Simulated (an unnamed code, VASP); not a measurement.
# Cross-check of Os3C2 (graphene on Os) between VASP and the unnamed code, part 2 of 2

Aim: how closely do two programs agree when they are given the same cell, functional and k mesh? The structure shown is the end of the VASP relaxation below.

VASP 6.6.1 and the unnamed code.

So far: Set-up; VASP: relaxation, PBE with D3(BJ).

## Step 3: unnamed code: single point, PBE with D3(BJ)

Level of this step: the unnamed code beside VASP: Kohn-Sham DFT, plane waves, PBE with D3(BJ) (unnamed code).

The unnamed code runs on its default PAW (the set named soft_2) files.

The same cell, functional, mesh and smearing now go to the unnamed code, which takes its cutoff from its data sets.

Contents of input.yaml:

```yaml
crystal:
  lattice:
    - [4.9263517, 0.0, 0.0]
    - [-2.46317585, 4.26634572, 0.0]
    - [0.0, 0.0, 26.29045684]
  atoms:
    - { symbol: Os, position: [0.0, 0.0, 0.30429292] }
    - { symbol: Os, position: [0.333333, 0.666667, 0.30429292] }
    - { symbol: Os, position: [0.666667, 0.333333, 0.30429292] }
    - { symbol: Os, position: [0.33333333, 0.33333333, 0.38404882] }
    - { symbol: Os, position: [0.66666633, 3.3e-07, 0.38404882] }
    - { symbol: Os, position: [3.3e-07, 0.66666633, 0.38404882] }
    - { symbol: Os, position: [0.0, 0.0, 0.46409851] }
    - { symbol: Os, position: [0.333333, 0.666667, 0.46446391] }
    - { symbol: Os, position: [0.666667, 0.333333, 0.46446391] }
    - { symbol: Os, position: [0.33089075, 0.33089075, 0.54192847] }
    - { symbol: Os, position: [0.66910891, 3.3e-07, 0.54192847] }
    - { symbol: Os, position: [3.3e-07, 0.66910891, 0.54192847] }
    - { symbol: C, position: [0.16688028, 0.33354928, 0.66518972] }
    - { symbol: C, position: [0.16666901, 0.83311972, 0.66518972] }
    - { symbol: C, position: [0.66666667, 0.33333333, 0.66560404] }
    - { symbol: C, position: [0.66645072, 0.83333099, 0.66518972] }
    - { symbol: C, position: [0.33354928, 0.16688028, 0.66518972] }
    - { symbol: C, position: [0.33333333, 0.66666667, 0.66560404] }
    - { symbol: C, position: [0.83311972, 0.16666901, 0.66518972] }
    - { symbol: C, position: [0.83333099, 0.66645072, 0.66518972] }
hamiltonian:
  xc: pbe
  pseudopotentials: { kind: paw }
  dispersion: d3bj
kpoints:
  mp_grid: { grid: [6, 6, 1] }
scf:
  occupations: { method: methfessel_paxton, width: 0.1 }
  n_extra_bands: 9
efield:
  axis: 3
  dipole_correction: true
  ramp_width: 0.04
output:
  forces: true
  eigenvalues: true
```

On the command line:

```console
$ dft run input.yaml --threads 8 --pin off --max-ram 18432MiB --backend cpu --events-out ev --progress --plain --runs-dir out
```

Numbers of over 12 decimals in the logs are rounded to 6 here.

The program printed:

```text
Warning: the atoms were moved onto the symmetric positions of the space group found under crystal.symmetry.tolerance 1.0e-5 (fractional; no operation is sought that the atoms, as they stand in a round, miss by more than twice it, and no atom is moved by as much as it), and the run uses the moved positions. Before a round's move an operation carried an atom to 4.93e-6 Å from where it should land, the largest such dist [...]
scf.n_extra_bands = 9 over 112 filled bands (N_el = 224.0): the run solves 121 bands
Engine: dft, aarch64-unknown-linux-gnu
Pseudopotentials: kind: paw
Pseudopotential: Os, paw, valence charge 16, recommended cutoff 420 eV (normal), Os.paw
Pseudopotential: C, paw, valence charge 4, recommended cutoff 420 eV (normal), C.paw
Functional definition: PBE
  parameter kappa = 0.804
  parameter beta = 0.066725
  exchange = pbe_x(kappa = kappa, mu = beta*pi^2/3)
  correlation = pbe_c(beta = beta)
Crystal: 20 atoms, lattice volume = 552.560 Å³
Basis set: ecut = 420 eV, 10809 PW (Γ), exchange–correlation on 72×72×360 points (8 copies of the dense FFT grid, shifted against one another)
Bands: 121, of which v1, the nominal top of the filled ones, is band 112 counted from 1 (111 counted from 0)
Symmetry: 6 space group operations
Space group: P31m (ITA 157), of the structure as read, at distance tolerance 8.2e-5 Å
k-points: 7 of 36 (time reversal used)
Non-local potential: Os, projectors of the file, l = 0: 3, l = 1: 2, l = 2: 2, l = 3: 1
Non-local potential: C, projectors of the file, l = 0: 2, l = 1: 2, l = 2: 1
PAW form: soft (Blöchl's): semilocal exchange-correlation on the pseudo side does not see the compensation charge
PAW one-centre angular grid: Os, 590 points (default); XC on 64 Gauss nodes
PAW one-centre angular grid: C, 110 points (default); XC on 64 Gauss nodes
Initial density: superposition of atomic densities (neutral atoms: chi_scale 0, normalization atom), corrected by the library's trained network
Initial wavefunctions: pseudopotential atomic-orbital guess
Functional: x = pbe(κ = 0.804, μ = 0.219515), c = pbe(β = 0.066725)
SCF iter   1: F=—  HF=-138619.879990 eV  |F-HF|=—  |Δ(HF+E_count)|=         —  Δρ=1.20e-2  dr2=1.59e1  ethr=1.77e-3  p=0.219 e·Å  D=7.19e-2 V/Å  ΔV_dip=-1.89 eV  dr2_dipole=6.71e0  V_vac-E_F(+/−)=3.80/5.69 eV  ⟨swp⟩=7.9  Hψ=3850  notcnv=0
efield: sawtooth ramp at fractional position 0.9649 (placed from the atoms, in the widest stretch of the axis that holds none; the zero of the levels goes with the place), width 0.0400; the density the first Hamiltonian is built on has a dipole p = 0.219 e·Å; the dipole correction subtracts the counter field D = 7.19e-2 V/Å, which shifts the + side's vacuum level by -1.89 eV against the − side's; the planar-averaged density in the ramp window peaks in size at 4.4e-5 e/Å³
preconditioner: auto → LDOS  [metal: Δε(μ)=0.029 eV  Ē_g=5.804 eV  σ=0.100 eV  W_gap=0.24  n_scr=108 (ndim 8)  ℏωp=17.9 eV  f_vac=0.508  D(μ)=12.42/eV (n_scr^D=82)  β→1.0]
SCF iter   2: F=—  HF=-138619.655702 eV  |F-HF|=—  |Δ(HF+E_count)|=   2.24e-1  S|Δr|=    0.00e0  Δρ=4.26e-3  dr2=9.61e-1  ethr=1.77e-3  p=0.137 e·Å  D=4.47e-2 V/Å  ΔV_dip=-1.18 eV  dr2_dipole=4.17e-1  V_vac-E_F(+/−)=4.15/5.33 eV  ⟨swp⟩=2.0  Hψ=1082  notcnv=0  defer=7
SCF iter   3: F=—  HF=-138619.839838 eV  |F-HF|=—  |Δ(HF+E_count)|=   1.84e-1  S|Δr|=    0.00e0  Δρ=5.64e-3  dr2=2.81e0  ethr=4.29e-4  p=0.031 e·Å  D=1.01e-2 V/Å  ΔV_dip=-0.27 eV  dr2_dipole=1.36e0  V_vac-E_F(+/−)=4.99/5.25 eV  ⟨swp⟩=3.3  Hψ=1602  notcnv=0  defer=10  recentre
SCF iter   4: F=—  HF=-138619.625224 eV  |F-HF|=—  |Δ(HF+E_count)|=   2.15e-1  S|Δr|=    0.00e0  Δρ=1.03e-3  dr2=1.01e-1  ethr=4.29e-4  p=0.127 e·Å  D=4.17e-2 V/Å  ΔV_dip=-1.10 eV  dr2_dipole=6.44e-2  V_vac-E_F(+/−)=4.19/5.29 eV  ⟨swp⟩=2.3  Hψ=1450  notcnv=0  defer=11
SCF iter   5: F=—  HF=-138619.628248 eV  |F-HF|=—  |Δ(HF+E_count)|=   3.02e-3  S|Δr|=    0.00e0  Δρ=1.56e-3  dr2=3.04e-1  ethr=4.51e-5  p=0.085 e·Å  D=2.79e-2 V/Å  ΔV_dip=-0.73 eV  dr2_dipole=1.62e-1  V_vac-E_F(+/−)=4.51/5.24 eV  ⟨swp⟩=2.3  Hψ=1578  notcnv=0  defer=10  recentre
SCF iter   6: F=—  HF=-138619.620110 eV  |F-HF|=—  |Δ(HF+E_count)|=   8.14e-3  S|Δr|=    0.00e0  Δρ=4.99e-4  dr2=3.09e-2  ethr=4.51e-5  p=0.118 e·Å  D=3.87e-2 V/Å  ΔV_dip=-1.02 eV  dr2_dipole=2.03e-2  V_vac-E_F(+/−)=4.25/5.27 eV  ⟨swp⟩=2.0  Hψ=1294  notcnv=0  defer=10
SCF iter   7: F=—  HF=-138619.618489 eV  |F-HF|=—  |Δ(HF+E_count)|=   1.62e-3  S|Δr|=    0.00e0  Δρ=2.73e-4  dr2=7.79e-3  ethr=1.38e-5  p=0.110 e·Å  D=3.62e-2 V/Å  ΔV_dip=-0.95 eV  dr2_dipole=4.70e-3  V_vac-E_F(+/−)=4.30/5.26 eV  ⟨swp⟩=1.1  Hψ=992  notcnv=0  defer=8
SCF iter   8: F=—  HF=-138619.618164 eV  |F-HF|=—  |Δ(HF+E_count)|=   3.26e-4  S|Δr|=    0.00e0  Δρ=1.10e-4  dr2=1.67e-3  ethr=3.48e-6  p=0.105 e·Å  D=3.42e-2 V/Å  ΔV_dip=-0.90 eV  dr2_dipole=9.78e-4  V_vac-E_F(+/−)=4.35/5.25 eV  ⟨swp⟩=2.0  Hψ=985  notcnv=0  defer=8
SCF iter   9: F=—  HF=-138619.618133 eV  |F-HF|=—  |Δ(HF+E_count)|=   3.07e-5  S|Δr|=    0.00e0  Δρ=5.75e-5  dr2=5.36e-4  ethr=7.47e-7  p=0.105 e·Å  D=3.45e-2 V/Å  ΔV_dip=-0.91 eV  dr2_dipole=3.16e-4  V_vac-E_F(+/−)=4.34/5.25 eV  ⟨swp⟩=1.7  Hψ=1027  notcnv=0  defer=8
SCF iter  10: F=—  HF=-138619.618132 eV  |F-HF|=—  |Δ(HF+E_count)|=   7.38e-7  S|Δr|=    0.00e0  Δρ=8.98e-6  dr2=1.25e-5  ethr=2.39e-7  p=0.106 e·Å  D=3.47e-2 V/Å  ΔV_dip=-0.91 eV  dr2_dipole=7.76e-6  V_vac-E_F(+/−)=4.34/5.25 eV  ⟨swp⟩=2.0  Hψ=1059  notcnv=0  defer=8
SCF iter  11: F=—  HF=-138619.617804 eV  |F-HF|=—  |Δ(HF+E_count)|=   3.28e-4  S|Δr|=    0.00e0  Δρ=2.66e-6  dr2=1.19e-7  ethr=5.57e-9  p=0.106 e·Å  D=3.48e-2 V/Å  ΔV_dip=-0.91 eV  dr2_dipole=2.72e-8  V_vac-E_F(+/−)=4.34/5.25 eV  ⟨swp⟩=2.0  Hψ=1224  notcnv=0  defer=8
SCF iter  12: F=-138619.617804 eV  HF=-138619.617804 eV  |F-HF|=4.02e-9  |Δ(HF+E_count)|=   3.02e-8  S|Δr|=    0.00e0  Δρ=1.20e-6  dr2=2.30e-8  ethr=4.46e-11  p=0.106 e·Å  D=3.48e-2 V/Å  ΔV_dip=-0.91 eV  dr2_dipole=3.24e-9  V_vac-E_F(+/−)=4.34/5.25 eV  ⟨swp⟩=12.0  Hψ=3795  notcnv=0
SCF 1 converged in 12 iterations: F = -138619.617804 eV  dr2 = 2.30e-8
  greatest PAW one-centre occupation: 1.000 electrons in one spin orbital (limit 2), on the Os atom at site 6 (counted from 0), in its partial waves of l = 0
SCF converged after 12 iterations
Stability not checked: this state was not tested for a lower state beside it, because cold or Methfessel-Paxton smearing, or corrected tetrahedra, fill the levels in a way that the test cannot read (fill_not_monotonic; see scf.lower_state_search)
Free energy (F): -138619.617804 eV
Harris-Foulkes:  -138619.617804 eV  (|F-HF|=4.02e-9)
Internal energy: -138619.629496 eV  (E = F + TS)
E sigma→0 (E₀):  -138619.620727 eV
Entropy (-TS):   0.011692 eV (0.585 meV/atom)
Fermi energy:    6.105555 eV
Dipole field:    D = 0.034726 V/Å  (p = 0.106041 e·Å, saw-weighted, corrected)
Work function:   Φ+ = 4.3366 eV   Φ− = 5.2496 eV
Levels:          The Fermi level and band energies are counted from a zero that moves with the ramp; work functions are not
--- Per-component energies (eV) ---
  E_band       = -4640.849845
  E_kinetic    = 7436.133762
  E_local      = -345959.360836  (includes V_loc(G=0)·N_el)
  E_nonlocal   = 191.094298
  E_hartree    = 170053.517563
  E_xc         = -3565.933580
  E_vxc        = -3858.793290  (∫ρ·V_xc dr)
  E_paw        = -108931.749241  (= ΣΔE_a)
  E_vpaw       = -2562.426131  (= ΣTr[D̂ρ^β])
  E_aug_tail   = -0.000728  (compensation charges beyond the density's cutoff)
  E_efield     = 0.001841  (sawtooth field / dipole correction)
  E_vefield    = 5.479343  (∫n·V_field dr)
  E_ewald      = 142163.472870
  E_disp       = -6.805443  (pairwise vdW)
  E_smearing   = 0.011692  (= −TS)
  E_closure    = 0.000000  (closes the sum)
  Σ components = -138619.617804   (vs F -138619.617804, Δ=0.00e0)
--- Forces (eV/Å), atoms counted from 1 ---
  atom   1  Os    -0.00000000    -0.00000000     0.71249244
  atom   2  Os    -0.00000000    -0.00000000     0.71630562
  atom   3  Os    -0.00000000    -0.00000000     0.71630562
  atom   4  Os     0.01029278     0.01782762    -0.79295387
  atom   5  Os    -0.02058556     0.00000000    -0.79295387
  atom   6  Os     0.01029278    -0.01782762    -0.79295387
  atom   7  Os     0.00000000    -0.00000000    -0.02919286
  atom   8  Os     0.00000000    -0.00000000    -0.03132915
  atom   9  Os     0.00000000     0.00000000    -0.03132915
  atom  10  Os     0.01024624     0.01774701     0.04348791
  atom  11  Os    -0.02049248     0.00000000     0.04348791
  atom  12  Os     0.01024624    -0.01774701     0.04348791
  atom  13  C     -0.00937063     0.00620700     0.02204513
  atom  14  C      0.01006074     0.00501171     0.02204513
  atom  15  C     -0.00000000     0.00000000     0.03140491
  atom  16  C     -0.00069011    -0.01121871     0.02204513
  atom  17  C      0.01006074    -0.00501171     0.02204513
  atom  18  C     -0.00000000    -0.00000000     0.03140491
  atom  19  C     -0.00069011     0.01121871     0.02204513
  atom  20  C     -0.00937063    -0.00620700     0.02204513
  max |Σ_I F_I| component: 6.48e-5 eV/Å
--- Band table (eV; the first three rows and the last of 7) ---
  k-point 0: bands = [... 108 lower, 5.0723, 5.6722, 5.6722, 5.8648, 6.3615, 6.3615, 6.8071, 6.8071, ... 5 higher]
  k-point 1: bands = [... 108 lower, 5.0472, 5.5412, 5.6022, 5.7049, 5.8743, 6.3271, 6.6587, 6.6728, ... 5 higher]
  k-point 2: bands = [... 108 lower, 5.4973, 5.5903, 5.7756, 5.8675, 6.0560, 6.2485, 6.3985, 6.4281, ... 5 higher]
  k-point 6: bands = [... 108 lower, 6.0395, 6.0395, 6.2238, 6.2238, 6.2480, 6.5304, 6.5430, 6.5430, ... 5 higher]
```

It took 14 s on 8 threads of Arm Neoverse N1, shared host; peak memory 2.2 GiB; 1.7 min of CPU time.

In the SCF lines HF is the Harris–Foulkes energy and dr2 the Hartree energy of the density residual, in eV; the loop may stop once dr2 is under the threshold and the program's other checks hold. Hψ counts applications of the Hamiltonian.

## Step 4: Comparison

Known differences besides the potentials themselves: the data sets hold 224 valence electrons in the unnamed code (default PAW (the set named soft_2) files) and 128 in VASP; the cutoff is 420 eV in the unnamed code and 400 eV in VASP (PREC = Normal, projectors in real space). Total energies have different zeros and are not compared.

Forces on 9 of the 20 atoms, those with the largest forces and the largest differences (eV/Å; atoms numbered as in POSCAR):

| atom | unnamed code x, y, z | VASP x, y, z |
| --- | --- | --- |
| Os1 | 0.000, 0.000, 0.712 | 0.000, 0.000, 0.746 |
| Os2 | 0.000, 0.000, 0.716 | 0.000, 0.000, 0.748 |
| Os3 | 0.000, 0.000, 0.716 | 0.000, 0.000, 0.748 |
| Os4 | 0.010, 0.018, -0.793 | 0.010, 0.018, -0.794 |
| Os5 | -0.021, 0.000, -0.793 | -0.020, 0.000, -0.794 |
| Os6 | 0.010, -0.018, -0.793 | 0.010, -0.018, -0.794 |
| Os10 | 0.010, 0.018, 0.043 | 0.010, 0.018, 0.007 |
| Os11 | -0.020, 0.000, 0.043 | -0.021, 0.000, 0.007 |
| Os12 | 0.010, -0.018, 0.043 | 0.010, -0.018, 0.007 |

The forces differ by 12 meV/Å r.m.s., which is 5.1 % of the r.m.s. force of 0.24 eV/Å (both taken over all components, held atoms included). VASP's last cycles still show a density residual of 2e-03, so its state may not be settled.

## Step 5: Other set-ups

Further runs change the set-up of one program: the unnamed code's method, potentials or start, or VASP's data sets, cutoff or form of LDA. The table gives the unnamed code less VASP for each quantity, since a change that brings one quantity closer may part another.

| run | r.m.s. force difference (meV/Å) |
| --- | --- |
| as above | 12 |
| unnamed code's larger PAW set (cutoff 800 eV) | 14 |
| norm-conserving potentials (cutoff 1116 eV) | 14 |

Wall times of the further runs, in the table's order: the unnamed code 39 s and the unnamed code 56 s, on 8 threads of Arm Neoverse N1, shared host.

## Step 6: Outcome

| Property | Result |
| --- | --- |
| r.m.s. force difference (single point, PBE with D3(BJ)) | 5.1 % of the r.m.s. force |

In words: The r.m.s. force difference is 5.1 % of the r.m.s. force (single point, PBE with D3(BJ)), beyond the 3 % picked in this series as the mark of a large difference. For single point, PBE with D3(BJ), no further run moves any of the tabulated differences by more than a quarter of its size. How closely two codes agree says nothing of how well the functional describes the real material.

[Lines on the potential files, build, host, timing and source positions are cut from VASP's logs without a mark.]

[Logs are printed without paths, hosts, clocks, repeated set-up lines and the standing remarks that a program may print on its own settings, such as how far it seeks lower states.]

[Hosts, paths, dates, database ids (printed as entryN), source tags and the programs' standing remarks are cut or masked in the printed files.]
